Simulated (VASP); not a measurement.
# Sb in VASP: notebook, part 3 of 3

VASP 6.6.1.

## Step 5: Single point, HSE06

POSCAR reads:

```
Sb
1.0
    4.0788633379      0.0000000000      0.0000000000
   -2.0394316689      3.5323992692      0.0000000000
    0.0000000000      0.0000000000     49.1000000000
Sb
6
Direct
    0.3333333333      0.6666666667      0.4016049254
    0.6666666667      0.3333333333      0.3681037913
    0.6666666667      0.3333333333      0.5167586587
    0.3333333333      0.6666666667      0.4832413413
    0.3333333333      0.6666666667      0.6318962087
    0.6666666667      0.3333333333      0.5983950746
```

INCAR.step1 reads:

```
SYSTEM = Sb
PREC = Accurate
ENCUT = 520
EDIFF = 1E-5
ISMEAR = 0
SIGMA = 0.01
LREAL = .FALSE.
LASPH = .TRUE.
NELM = 80
ALGO = Normal
ISIF = 2
LWAVE = .TRUE.
LCHARG = .FALSE.
LDIPOL = .TRUE.
IDIPOL = 3
DIPOL = 0.5 0.5 0.500
NBANDS = 24
GGA = PE
LUSENCCL = .FALSE.
```

INCAR.step2 reads:

```
SYSTEM = Sb
PREC = Accurate
ENCUT = 520
EDIFF = 1E-6
ISMEAR = 0
SIGMA = 0.01
LREAL = .FALSE.
LASPH = .TRUE.
NELM = 80
ALGO = Normal
ISIF = 2
LWAVE = .FALSE.
LCHARG = .FALSE.
LDIPOL = .TRUE.
IDIPOL = 3
DIPOL = 0.5 0.5 0.500
GGA = PE
LHFCALC = .TRUE.
HFSCREEN = 0.2079
PRECFOCK = Fast
NBANDS = 24
ISTART = 1
LUSENCCL = .FALSE.
```

KPOINTS reads:

```
regular mesh
0
G
  3 3 1
  0 0 0
```

Potentials or basis: VASP PAW PBE potentials, release 64 (Sb).

Launch:

```bash
$ cat potpaw_PBE.64/Sb/POTCAR > POTCAR
$ cp INCAR.step1 INCAR
$ mpirun -np 1 vasp_std > vasp.out
$ cp INCAR.step2 INCAR
$ mpirun -np 1 vasp_std > vasp.out
```

OUTCAR:

```text
SYSTEM = Sb
   PREC = Accurate
   ENCUT = 520
   EDIFF = 1E-6
   ISMEAR = 0
   LREAL = .FALSE.
   LASPH = .TRUE.
   NELM = 80
   ISIF = 2
   GGA = PE
   LHFCALC = .TRUE.
   HFSCREEN = 0.2079
   PRECFOCK = Fast
   ISTART = 1

 ion  position               nearest neighbor table
   1  0.333  0.667  0.402-   2 2.87   2 2.87   2 2.87
   2  0.667  0.333  0.368-   1 2.87   1 2.87   1 2.87
   3  0.667  0.333  0.517-   4 2.87   4 2.87   4 2.87
   4  0.333  0.667  0.483-   3 2.87   3 2.87   3 2.87
   5  0.333  0.667  0.632-   6 2.87   6 2.87   6 2.87
   6  0.667  0.333  0.598-   5 2.87   5 2.87   5 2.87

  LATTYP: Found a hexagonal cell.
 ALAT       =     4.0788633379
 C/A-ratio  =    12.0376673432

  Lattice vectors:

 A1 = (   4.0788633379,   0.0000000000,   0.0000000000)
 A2 = (  -2.0394316689,   3.5323992692,   0.0000000000)
 A3 = (   0.0000000000,   0.0000000000,  49.1000000000)

Analysis of symmetry for initial positions (statically):
=====================================================================
 Subroutine PRICEL returns:
 Original cell was already a primitive cell.

 Routine SETGRP: Setting up the symmetry group for a
 hexagonal supercell.

 Subroutine GETGRP returns: Found 12 space group operations
 (whereof 12 operations were pure point group operations)
 out of a pool of 24 trial point group operations.

The static configuration has the point symmetry D_3d.

Analysis of symmetry for dynamics (positions and initial velocities):
=====================================================================
 Subroutine PRICEL returns:
 Original cell was already a primitive cell.

 Routine SETGRP: Setting up the symmetry group for a
 hexagonal supercell.

 Subroutine GETGRP returns: Found 12 space group operations
 (whereof 12 operations were pure point group operations)
 out of a pool of 24 trial point group operations.

The dynamic configuration has the point symmetry D_3d.

 Subroutine INISYM returns: Found 12 space group operations
 (whereof 12 operations are pure point group operations),
 and found     1 'primitive' translations

----------------------------------------------------------------------------------------

                                     Primitive cell

  volume of cell :     707.4413

  direct lattice vectors                    reciprocal lattice vectors
     4.078863338  0.000000000  0.000000000     0.245166341  0.141546853 -0.000000000
    -2.039431669  3.532399269  0.000000000     0.000000000  0.283093706  0.000000000
     0.000000000  0.000000000 49.100000000     0.000000000 -0.000000000  0.020366599

  length of vectors
     4.078863338  4.078863338 49.100000000     0.283093706  0.283093706  0.020366599

  position of ions in fractional coordinates (direct lattice)
     0.333333333  0.666666667  0.401604925
     0.666666667  0.333333333  0.368103791
     0.666666667  0.333333333  0.516758659
     0.333333333  0.666666667  0.483241341
     0.333333333  0.666666667  0.631896209
     0.666666667  0.333333333  0.598395075

  ion indices of the primitive-cell ions
   primitive index   ion index
                 1           1
                 2           2
                 3           3
                 4           4
                 5           5
                 6           6

[... 38 lines left out ...]
   NGXF,Y,Z  is equivalent  to a cutoff of  24.45, 24.45, 25.60 a.u.
 SYSTEM =  Sb
   PREC   = accura    normal or accurate (medium, high low for compatibility)
   ISTART =      1    job   : 0-new  1-cont  2-samecut
   ICHARG =      0    charge: 1-file 2-atom 10-const
   ISPIN  =      1    spin polarized calculation?
   LNONCOLLINEAR =      F non collinear calculations
   LSORBIT =      F    spin-orbit coupling
   LASPH  =      T    aspherical Exc in radial PAW
   ENCUT  =  520.0 eV  38.22 Ry    6.18 a.u.   7.58  7.58 91.29*2*pi/ulx,y,z
   NELM   =     80;   NELMIN=  2; NELMDL=  0     # of ELM steps
   EDIFF  = 0.1E-05   stopping-criterion for ELM
   LREAL  =      F    real-space projection
   EDIFFG = 0.1E-04   stopping-criterion for IOM
   NSW    =      0    number of steps for IOM
   IBRION =     -1    ionic relax: 0-MD 1-quasi-New 2-CG
   NFREE  =      0    steps in history (QN), initial steepest desc. (CG)
   ISIF   =      2    stress and relaxation
   ISYM   =      3    0-nonsym 1-usesym 2-fastsym
   POTIM  = 0.5000    time-step for ionic-motion
   TEBEG  =    0.0;   TEEND  =   0.0 temperature during run
   PSTRESS=    0.0 pullay stress
   NELECT =      30.0000    total number of electrons
   NUPDOWN=      -1.0000    fix difference up-down
   EMIN   =  10.00;   EMAX   =-10.00  energy-range for DOS
   EFERMI =   0.00;   METHOD = LEGACY
   ISMEAR =     0;   SIGMA  =   0.01  broadening in eV -4-tet -1-fermi 0-gaus
   EFERMI_NEDOS =   21; number of points for ismear=-14 and -15
   IALGO  =     38    algorithm
   IMIX   =      1    mixing-type and parameters
     AMIX     =   0.40;   BMIX     =  1.00
     AMIX_MAG =   1.60;   BMIX_MAG =  1.00
  volume/ion in A,a.u.               =     117.91       795.67
  Fermi-wavevector in a.u.,A,eV,Ry     =   0.570889  1.078824  4.434335  0.325914
  Thomas-Fermi vector in A             =   1.611127
   LORBIT       =      0    0 simple, 1 ext, 2 COOP (PROOUT), +10 PAW based schemes
   GGA     = PE    functional components
   LHFCALC =     T    Hartree Fock is set to
   PRECFOCK=fast      Normal, Fast or Accurate (Low or Medium for compatibility)
   ENCUT4O =  -1.0   cutoff for four orbital integrals eV
   NKREDX  =     1    reduce k-point grid by
   NKREDY  =     1    reduce k-point grid by
   NKREDZ  =     1    reduce k-point grid by
   AEXX    =    0.2500 exact exchange contribution
   HFSCREEN=    0.2079 screening length (either q_TF or 0.3 A-1)
   HFSCREENC=   0.2079 screening length for correlation (either q_TF or 0.3 A-1)
   ENCUTFOCK=  -1.0 apply spherical cutoff to Coloumb kernel
   IVDW    =     0    specifies the selected vdW correction
   LEPSILON=     F    determine dielectric tensor
   LRPA    =     F    only Hartree local field effects (RPA)
 non-spin polarized calculation
 Gauss-broadening in eV      SIGMA  =   0.01
  energy-cutoff  :      520.00
  volume of cell :      707.44
 maximum number of plane-waves:     19149
 NGX is ok and might be reduce to    30
  NGX = 16; NGY = 16; NGZ =192

 number of electron      30.0000002 magnetization

 dipolmoment           0.000000      0.000000      0.000000 electrons x Angstroem

 Free energy of the ion-electron system (eV)
  ---------------------------------------------------
  ext. energy  EPLUGINS =         0.00000000
  ---------------------------------------------------
  free energy    TOTEN  =       -28.90202575 eV

  energy without entropy =      -28.90202575  energy(sigma->0) =      -28.90202575

 E-fermi :  -1.8523     XC(G=0):  -2.4477

 val. band max:       -1.9193315656   @ k =   0.0000   0.0000   0.0000
 cond. band min:      -0.7727947866   @ k =   0.3333   0.0000   0.0000
 fundamental gap:      1.1465367791
 Fermi energy:        -1.8523438015

 k-point     1 :       0.0000    0.0000    0.0000
  band No.  band energies     occupation
      1     -14.7414      2.00000
      2     -14.6895      2.00000
      3     -14.6566      2.00000
      4      -9.4115      2.00000
      5      -9.0994      2.00000
      6      -8.8029      2.00000
[... 70 lines left out ...]
     23       2.9573      0.00000
     24       2.9573      0.00000

------------------------ aborting loop because EDIFF is reached ----------------------------------------

 vacuum level on the upper side and lower side of the slab       (xc-potential included)         0.003         0.003

  FORCE on cell =-STRESS in cart. coord.  units (eV):
  Direction    XX          YY          ZZ          XY          YZ          ZX
  --------------------------------------------------------------------------------------
  -------------------------------------------------------------------------------------
  Total        2.8531276      2.8531276     -2.5181135      0.0000000     -0.0000000     -0.0000000
  in kB        6.4616190      6.4616190     -5.7028959      0.0000000     -0.0000000     -0.0000000
  external PRESSURE =       2.4067807 kB  Pullay stress =       0.0000000 kB

 VOLUME and BASIS-vectors are now :
 -----------------------------------------------------------------------------
  energy-cutoff  :      520.00
  volume of cell :      707.44
      direct lattice vectors                 reciprocal lattice vectors
     4.078863338  0.000000000  0.000000000     0.245166341  0.141546853 -0.000000000
    -2.039431669  3.532399269  0.000000000     0.000000000  0.283093706  0.000000000
     0.000000000  0.000000000 49.100000000     0.000000000 -0.000000000  0.020366599

 POSITION                                       TOTAL-FORCE (eV/Angst)
 -----------------------------------------------------------------------------------
     -0.00000      2.35493     19.71880        -0.000000      0.000000     -0.730003
      2.03943      1.17747     18.07390        -0.000000      0.000000      0.650097
      2.03943      1.17747     25.37285        -0.000000      0.000000     -0.693128
     -0.00000      2.35493     23.72715        -0.000000     -0.000000      0.693128
     -0.00000      2.35493     31.02610         0.000000     -0.000000     -0.650097
      2.03943      1.17747     29.38120         0.000000     -0.000000      0.730003
 -----------------------------------------------------------------------------------
    total drift:                                0.000000     -0.000000      0.000000

  FREE ENERGIE OF THE ION-ELECTRON SYSTEM (eV)
  ---------------------------------------------------
  free  energy   TOTEN  =       -28.9020257513 eV

  energy  without entropy=      -28.9020257513  energy(sigma->0) =      -28.90202575

 vacuum level on the upper side and lower side of the slab         2.897         2.897
```

Run time: 3.1 min. Hardware: 1 × NVIDIA H100 80GB with 1 thread of AMD EPYC 7R13 (Zen 3), shared host; peak memory 1.5 GiB.

Results:

* Free energy: -28.9020 eV
* Largest force: 0.730 eV/Å
* Band gap on the k mesh: 1.15 eV, indirect (least direct gap 1.84 eV)

Forces on the atoms (eV/Å):
```
Sb   0.000  0.000 -0.730
Sb   0.000  0.000  0.650
Sb   0.000  0.000 -0.693
Sb   0.000  0.000  0.693
Sb   0.000  0.000 -0.650
Sb   0.000  0.000  0.730
```

Caveat: the k points lie up to 0.59 Å⁻¹ apart; the PAW data sets were made with another functional, which shifts forces and pressure a little; spin-orbit coupling is left out, which moves the levels of the heavy elements.

## Step 6: Overview

```csv
level,cell,grid for exact exchange (PRECFOCK),screening parameter,gap on the mesh (eV),largest force (eV/Å)
PBE,"a = 4.081, b = 4.081, c = 26.500 Å, angles 90.0, 90.0, 120.0°, 2 atoms",-,-,1.20,0.10
PBE,"a = 4.079, b = 4.079, c = 49.100 Å, angles 90.0, 90.0, 120.0°, 6 atoms",-,-,0.72,0.14
HSE06,"a = 4.081, b = 4.081, c = 26.500 Å, angles 90.0, 90.0, 120.0°, 2 atoms",Normal,0.2079 1/Å,1.86,0.68
HSE06,"a = 4.079, b = 4.079, c = 49.100 Å, angles 90.0, 90.0, 120.0°, 6 atoms",Fast,0.2079 1/Å,1.15,0.73
```

Alike in all rows: task single point; potentials or basis VASP PAW PBE potentials, release 64 (Sb); no spin polarisation; k mesh 3 × 3 × 1; cutoff (eV) 520; smearing gaussian 0.01 eV.

Caveats: all runs use coarse meshes; spin-orbit coupling is left out, which moves the levels of the heavy elements; the PAW data sets were made with another functional, which shifts forces and pressure a little (some runs).

Absolute energies hang on the potentials; compare differences alone.
